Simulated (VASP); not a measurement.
```yaml
crystal:
  lattice:
    - [0.00000, 2.72052, 2.72052]
    - [2.72052, 0.00000, 2.72052]
    - [2.72052, 2.72052, 0.00000]
  atoms:
    - { symbol: Zn, position: [0.97243, 0.02757, 0.02757] }
    - { symbol: S, position: [0.25000, 0.25000, 0.25000] }
```

Calculation: PBE GGA, VASP's PBE PAW potentials (set 64) (plane waves; VASP). Numerical set-up: 480 eV cut-off, 8×8×8 Γ-centred mesh, Gaussian smearing of 0.050 eV, potentials Zn S.

### Question
Predict the energy per atom (σ→0), largest force, band gap (on the k-mesh) with the smallest direct gap where there is one.

### Answer

```
Quantity                                       Value
-----------------------------------  ---------------
band gap (on the k-mesh)                     1.95 eV
smallest direct gap (on the k-mesh)          1.95 eV
energy per atom (σ→0)                 -3.396 eV/atom
largest force                        0.03119 Ry/bohr
```

Total energies compare only between runs with the same potentials, cut-off and functional.

The compound is ZnS in the zinc blende structure. This cell was strained or had an atom moved on purpose.
